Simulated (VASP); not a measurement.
Level of theory: PBE GGA, VASP's PBE PAW potentials (set 64) (plane waves; VASP).

VASP ran on this input.

### INCAR
```
SYSTEM = Rh16S
PREC = Normal; ENCUT = 400; LREAL = .FALSE.
LASPH = .TRUE.
EDIFF = 1E-6; NELM = 100; NELMIN = 4
ALGO = Normal; LMAXMIX = 4
ISMEAR = 1; SIGMA = 0.1
GGA = PE
LWAVE = .FALSE.; LCHARG = .FALSE.; LORBIT = 11
LVHAR = .TRUE.
DIPOL = 0.5 0.5 0.5
LDIPOL = .TRUE.; IDIPOL = 3
```

**POSCAR**
```
Rh16S
5.4076470
  0.9999999974   0.0000000000   0.0000000000
  0.0000000000   0.9999999974   0.0000000000
  0.0000000000   0.0000000000   3.6657900930
Rh S
16 1
Cart
  0.2501910886   0.2501910886   1.3203720862
  0.7498089089   0.2501910886   1.3203720862
  0.2501910886   0.7498089089   1.3203720862
  0.7498089089   0.7498089089   1.3203720862
  0.9999999974   0.0000000000   1.6589082243
  0.4999999987   0.0000000000   1.6597105437
  0.9999999974   0.4999999987   1.6597105437
  0.4999999987   0.4999999987   1.6580577467
  0.2505024730   0.2505024730   2.0146836693
  0.7494975245   0.2505024730   2.0146836693
  0.2505024730   0.7494975245   2.0146836693
  0.7494975245   0.7494975245   2.0146836693
  0.9999999974   0.0000000000   2.3452445999
  0.4999999987   0.0000000000   2.3672654163
  0.9999999974   0.4999999987   2.3672654163
  0.4999999987   0.4999999987   2.3591945900
  0.9999999974   0.0000000000   2.7335859684
```

KPOINTS:
```
Automatic mesh
0
Gamma
5 5 1
0 0 0
```

POTCAR, in this order: Rh S (PBE.64 set). Program: vasp_std. Read from the step before: WAVECAR.

The resulting files:

File OSZICAR:
```
       N       E                     dE             d eps       ncg     rms          rms(c)
DAV:   1    -0.112452886070E+03   -0.11245E+03   -0.32906E-03  1544   0.316E-01    0.408E-01
DAV:   2    -0.112794763926E+03   -0.34188E+00   -0.58411E-01  1686   0.425E+00    0.611E+00
DAV:   3    -0.112453988947E+03    0.34077E+00   -0.52204E-01  1748   0.400E+00    0.606E-01
DAV:   4    -0.112451255463E+03    0.27335E-02   -0.16581E-02  1412   0.590E-01    0.122E-01
DAV:   5    -0.112451383481E+03   -0.12802E-03   -0.20912E-03  1304   0.238E-01    0.118E-01
DAV:   6    -0.112451255803E+03    0.12768E-03   -0.54035E-04  1304   0.142E-01    0.409E-02
DAV:   7    -0.112451238860E+03    0.16944E-04   -0.90571E-05  1308   0.520E-02    0.159E-02
DAV:   8    -0.112451236970E+03    0.18895E-05   -0.11863E-05  1448   0.162E-02    0.844E-03
DAV:   9    -0.112451237022E+03   -0.51557E-07   -0.15850E-06   650   0.652E-03
   1 F= -.11245124E+03 E0= -.11245205E+03  d E =0.243670E-02
```

File OUTCAR:
```
------------------------ aborting loop because EDIFF is reached ----------------------------------------
  FORCE on cell =-STRESS in cart. coord.  units (eV):
  Direction    XX          YY          ZZ          XY          YZ          ZX
  --------------------------------------------------------------------------------------
  Total       -8.8260583     -8.8260583      0.3822672      0.0000000      0.0000000      0.0000000
  in kB      -24.3940989    -24.3940989      1.0565379      0.0000000      0.0000000      0.0000000
  external PRESSURE =     -15.9105533 kB  Pullay stress =       0.0000000 kB
  volume of cell :      579.69
      direct lattice vectors                 reciprocal lattice vectors
     5.407646986  0.000000000  0.000000000     0.184923314  0.000000000  0.000000000
     0.000000000  5.407646986  0.000000000     0.000000000  0.184923314  0.000000000
     0.000000000  0.000000000 19.823298799     0.000000000  0.000000000  0.050445691
 POSITION                                       TOTAL-FORCE (eV/Angst)
 -----------------------------------------------------------------------------------
      1.35295      1.35295      7.14011        -0.030697     -0.030697     -0.073513
      4.05470      1.35295      7.14011         0.030697     -0.030697     -0.073513
      1.35295      4.05470      7.14011        -0.030697      0.030697     -0.073513
      4.05470      4.05470      7.14011         0.030697      0.030697     -0.073513
      0.00000      0.00000      8.97079         0.000000     -0.000000     -0.003018
      2.70382      0.00000      8.97513         0.000000     -0.000000      0.100453
      0.00000      2.70382      8.97513         0.000000     -0.000000      0.100453
      2.70382      2.70382      8.96619         0.000000     -0.000000      0.022233
      1.35463      1.35463     10.89470         0.028864      0.028864      0.004102
      4.05302      1.35463     10.89470        -0.028864      0.028864      0.004102
      1.35463      4.05302     10.89470         0.028864     -0.028864      0.004102
      4.05302      4.05302     10.89470        -0.028864     -0.028864      0.004102
      0.00000      0.00000     12.68225         0.000000     -0.000000      0.093623
      2.70382      0.00000     12.80134         0.000000     -0.000000      0.033868
      0.00000      2.70382     12.80134         0.000000     -0.000000      0.033868
      2.70382      2.70382     12.75769         0.000000     -0.000000     -0.011369
      0.00000      0.00000     14.78227         0.000000     -0.000000     -0.092466
 -----------------------------------------------------------------------------------
    total drift:                                0.000000      0.000000     -0.013193
  FREE ENERGIE OF THE ION-ELECTRON SYSTEM (eV)
  ---------------------------------------------------
  free  energy   TOTEN  =      -112.4512370218 eV

  energy  without entropy=     -112.4536737260  energy(sigma->0) =     -112.45204926

 total charge

# of ion       s       p       d       tot
------------------------------------------
    1        0.463   0.384   7.387   8.235
    2        0.463   0.384   7.387   8.235
    3        0.463   0.384   7.387   8.235
    4        0.463   0.384   7.387   8.235
    5        0.503   0.579   7.345   8.427
    6        0.504   0.584   7.336   8.424
    7        0.504   0.584   7.336   8.424
    8        0.506   0.580   7.353   8.438
    9        0.503   0.574   7.337   8.414
   10        0.503   0.574   7.337   8.414
   11        0.503   0.574   7.337   8.414
   12        0.503   0.574   7.337   8.414
   13        0.561   0.631   7.414   8.606
   14        0.417   0.361   7.402   8.180
   15        0.417   0.361   7.402   8.180
   16        0.450   0.370   7.399   8.219
   17        1.380   2.210   0.000   3.590
--------------------------------------------------
tot          9.105  10.092 117.884 137.081
```
(Selected blocks of OUTCAR.)

This is a static run: the electronic steps converged and the atoms were not moved. The geometry is not fully relaxed, with forces up to 0.10 eV/Å.

The cell is a thin slab with vacuum, built from Rh (fcc): (100) face, S adsorbed on top of a Rh atom. Symmetry holds S at this site, which is not the fourfold hollow that S prefers on this face.
